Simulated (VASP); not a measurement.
Si7B:

```
Si B
1.0
     5.80544    0.00000    0.00000
    -2.90272    5.02766    0.00000
     0.00000    0.00000    4.88636
Si B
7 1
Direct
  0.50063 0.00127 0.50000
  0.99873 0.49937 0.50000
  0.50063 0.49937 0.50000
  0.16926 0.83074 0.00000
  0.66147 0.83074 0.00000
  0.16926 0.33853 0.00000
  0.66667 0.33333 0.00000
  0.00000 0.00000 0.50000
```

The cell was built by a generator and needn't be a form met in nature.

* Program: VASP 6.6.1
* Task: relaxation of cell and atoms
* Functional: PBE
* Potentials or basis: VASP PAW PBE potentials, release 64 (Si, B)
* Cutoff: 520 eV
* k mesh: 4 × 4 × 4
* Occupations: gaussian, width 0.15 eV
* Spin: no spin polarisation

At the start: pressure -14.3 GPa; volume 17.83 Å³/atom.

Problem. Where does the relaxation end?

Solution. Over 7 steps the energy falls by 275.3 meV/atom and the volume is 13.26 Å³/atom (-25.6 %); space group P-6m2 (No. 187, to 0.05 Å).

Step by step:
```tsv
step	energy change (eV)	largest force (eV/Å)	pressure (GPa)	volume (Å³)
1	0.0000	0.2801	-14.28	142.62
2	-2.0376	0.5834	-4.16	112.25
3	-2.1036	0.6121	-0.28	107.39
4	-2.1768	0.3337	0.21	106.33
5	-2.1924	0.1730	0.41	105.67
6	-2.1930	0.1780	0.46	105.51
7	-2.2022	0.0641	0.23	106.06
```

Final structure:
```
Si B
1.0
     5.25789    0.00000    0.00000
    -2.62894    4.55347    0.00000
     0.00000    0.00000    4.42983
Si B
7 1
Direct
  0.49772 0.99543 0.50000
  0.00457 0.50228 0.50000
  0.49772 0.50228 0.50000
  0.16039 0.83961 0.00000
  0.67923 0.83961 0.00000
  0.16039 0.32077 0.00000
  0.66667 0.33333 0.00000
  0.00000 0.00000 0.50000
```

Caveat: the volume moved by over 15 % at a fixed basis, so the end points are rough; the relaxation stopped at a loose force limit of 0.08 eV/Å, so its end isn't a converged minimum.

Run time: the PBE cell relaxation behind this (8 atoms in its input) took 44 s of wall time on one MPI rank of Intel Xeon Platinum 8488C (Sapphire Rapids). Command: `mpirun -np 1 vasp_std > vasp.out`. The host was shared with other jobs.
